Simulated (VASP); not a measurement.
Method: PBE GGA, VASP's PBE PAW potentials (set 64) (plane waves; VASP 6.6.1).

A VASP calculation is set up with these files.

KPOINTS:
```
kpoints
0
gamma
8 8 8
0 0 0
```

### POSCAR
```
AgCl
1
    0.0000000000     2.7985296693     2.7985296693
    2.7985296693     0.0000000000     2.7985296693
    2.7985296693     2.7985296693     0.0000000000
Ag Cl
1 1
Direct
  0.0133998937  -0.0133998937  -0.0133998937
  0.5000000000   0.5000000000   0.5000000000
```

**INCAR**
```
# general
SYSTEM   =  AgCl
PREC     =  Accurate
ENCUT    =  480
LREAL    =  F
LASPH    =  T

# electronic loop
EDIFF    =  1E-7   # SCF stop (eV)
NELM     =  100   # most electronic steps
ALGO     =  Normal   # blocked Davidson
LMAXMIX  =  4

# smearing
ISMEAR   =  0   # Gaussian
SIGMA    =  0.05   # width (eV)

# functional
GGA      =  PE

# ions
ISIF     =  2

# output
LWAVE    =  F
LCHARG   =  F
```

POTCAR, in this order: Ag Cl (PBE.64 set). Program: vasp_std.

The resulting files:

File OUTCAR:
```
 ion  position               nearest neighbor table
   1  0.013  0.987  0.987-   2 2.72   2 2.80   2 2.80   2 2.80   2 2.80   2 2.87
   2  0.500  0.500  0.500-   1 2.72   1 2.80   1 2.80   1 2.80   1 2.80   1 2.87
  LATTYP: Found a face centered cubic cell.
 ALAT       =     5.5970593386
 Subroutine PRICEL returns:
 Original cell was already a primitive cell.
 Subroutine GETGRP returns: Found  8 space group operations
The static configuration has the point symmetry C_4v.
The dynamic configuration has the point symmetry C_4v.
 Subroutine INISYM returns: Found  8 space group operations
 Subroutine IBZKPT returns following result:
 Found     59 irreducible k-points:

 Following reciprocal coordinates:
            Coordinates               Weight
  0.000000  0.000000  0.000000      1.000000
  0.125000  0.000000  0.000000      8.000000
  0.250000  0.000000  0.000000      8.000000
  0.375000  0.000000  0.000000      8.000000
  0.500000  0.000000  0.000000      4.000000
  0.125000  0.125000  0.000000      4.000000
  0.000000  0.125000  0.125000      2.000000
  0.250000  0.125000  0.000000     16.000000
  0.000000  0.250000  0.125000      8.000000
  0.375000  0.125000  0.000000     16.000000
  0.000000  0.375000  0.125000      8.000000
  0.500000  0.125000  0.000000     16.000000
  0.000000  0.500000  0.125000      8.000000
 -0.375000  0.125000  0.000000     16.000000
  0.000000 -0.375000  0.125000      8.000000
 -0.250000  0.125000  0.000000     16.000000
  0.000000 -0.250000  0.125000      8.000000
 -0.125000  0.125000  0.000000      8.000000
  0.000000 -0.125000  0.125000      4.000000
  0.250000  0.250000  0.000000      4.000000
  0.000000  0.250000  0.250000      2.000000
  0.375000  0.250000  0.000000     16.000000
  0.000000  0.375000  0.250000      8.000000
  0.500000  0.250000  0.000000     16.000000
  0.000000  0.500000  0.250000      8.000000
 -0.375000  0.250000  0.000000     16.000000
  0.000000 -0.375000  0.250000      8.000000
 -0.250000  0.250000  0.000000      8.000000
  0.000000 -0.250000  0.250000      4.000000
  0.375000  0.375000  0.000000      4.000000
  0.000000  0.375000  0.375000      2.000000
  0.500000  0.375000  0.000000     16.000000
  0.000000  0.500000  0.375000      8.000000
 -0.375000  0.375000  0.000000      8.000000
  0.000000 -0.375000  0.375000      4.000000
  0.500000  0.500000  0.000000      2.000000
  0.000000  0.500000  0.500000      1.000000
  0.375000  0.250000  0.125000      8.000000
  0.125000  0.375000  0.250000      8.000000
  0.250000  0.125000  0.375000      8.000000
   k-points           NKPTS =     59   k-points in BZ     NKDIM =     59   number of bands    NBANDS=     13
   number of dos      NEDOS =    301   number of ions     NIONS =      2
   total plane-waves  NPLWV =  21952
   dimension x,y,z NGX =    28 NGY =   28 NGZ =   28
   dimension x,y,z NGXF=    56 NGYF=   56 NGZF=   56
   ions per type =               1   1
   PREC   = accura    normal or accurate (medium, high low for compatibility)
   ISTART =      0    job   : 0-new  1-cont  2-samecut
   ICHARG =      2    charge: 1-file 2-atom 10-const
   ISPIN  =      1    spin polarized calculation?
   LNONCOLLINEAR =      F non collinear calculations
   LSORBIT =      F    spin-orbit coupling
   INIWAV =      1    electr: 0-lowe 1-rand  2-diag
   ENCUT  =  480.0 eV  35.28 Ry    5.94 a.u.   7.07  7.07  7.07*2*pi/ulx,y,z
   NELM   =    100;   NELMIN=  2; NELMDL= -5     # of ELM steps
   EDIFF  = 0.1E-06   stopping-criterion for ELM
   LREAL  =      F    real-space projection
   NLSPLINE    = F    spline interpolate recip. space projectors
   LMAXMIX     =    4 max onsite mixed and CHGCAR
...
```

File OSZICAR:
```
       N       E                     dE             d eps       ncg     rms          rms(c)
DAV:   1     0.970550310478E+02    0.97055E+02   -0.85195E+03  1598   0.117E+03
DAV:   2    -0.147281606010E+01   -0.98528E+02   -0.92278E+02  1832   0.245E+02
DAV:   3    -0.555251915802E+01   -0.40797E+01   -0.40664E+01  1784   0.529E+01
DAV:   4    -0.558724268875E+01   -0.34724E-01   -0.34719E-01  1729   0.543E+00
DAV:   5    -0.558774715486E+01   -0.50447E-03   -0.50446E-03  1794   0.669E-01    0.596E+00
DAV:   6    -0.540281393324E+01    0.18493E+00   -0.33675E-01  1646   0.793E+00    0.392E+00
DAV:   7    -0.539900777051E+01    0.38062E-02   -0.10429E-01  1559   0.260E+00    0.195E+00
DAV:   8    -0.539836047147E+01    0.64730E-03   -0.57562E-03  1619   0.948E-01    0.295E-01
DAV:   9    -0.539841578585E+01   -0.55314E-04   -0.71569E-04  1709   0.402E-01    0.466E-02
DAV:  10    -0.539848643988E+01   -0.70654E-04   -0.11932E-04  1559   0.109E-01    0.282E-02
DAV:  11    -0.539849272727E+01   -0.62874E-05   -0.61887E-06  1664   0.225E-02    0.417E-03
DAV:  12    -0.539849278587E+01   -0.58596E-07   -0.32805E-07  1805   0.744E-03
   1 F= -.53984928E+01 E0= -.53984928E+01  d E =-.278991E-14
```

**OUTCAR**
```
------------------------ aborting loop because EDIFF is reached ----------------------------------------
  FORCE on cell =-STRESS in cart. coord.  units (eV):
  Direction    XX          YY          ZZ          XY          YZ          ZX
  --------------------------------------------------------------------------------------
  Total        0.1221182      0.0603269      0.0603269     -0.0000000      0.0000000      0.0000000
  in kB        4.4634558      2.2049649      2.2049649     -0.0000000      0.0000000      0.0000000
  external PRESSURE =       2.9577952 kB  Pullay stress =       0.0000000 kB
  volume of cell :       43.83
      direct lattice vectors                 reciprocal lattice vectors
     0.000000000  2.798529669  2.798529669    -0.178665249  0.178665249  0.178665249
     2.798529669  0.000000000  2.798529669     0.178665249 -0.178665249  0.178665249
     2.798529669  2.798529669  0.000000000     0.178665249  0.178665249 -0.178665249
 POSITION                                       TOTAL-FORCE (eV/Angst)
 -----------------------------------------------------------------------------------
      5.52206      2.79853      2.79853         0.068950      0.000000      0.000000
      2.79853      2.79853      2.79853        -0.068950      0.000000      0.000000
 -----------------------------------------------------------------------------------
    total drift:                               -0.000115      0.000000      0.000000
  FREE ENERGIE OF THE ION-ELECTRON SYSTEM (eV)
  ---------------------------------------------------
  free  energy   TOTEN  =        -5.3984927859 eV

  energy  without entropy=       -5.3984927859  energy(sigma->0) =       -5.39849279
```
(Selected blocks of OUTCAR.)

The compound is AgCl in the rock salt structure. This cell was strained or had an atom moved on purpose.
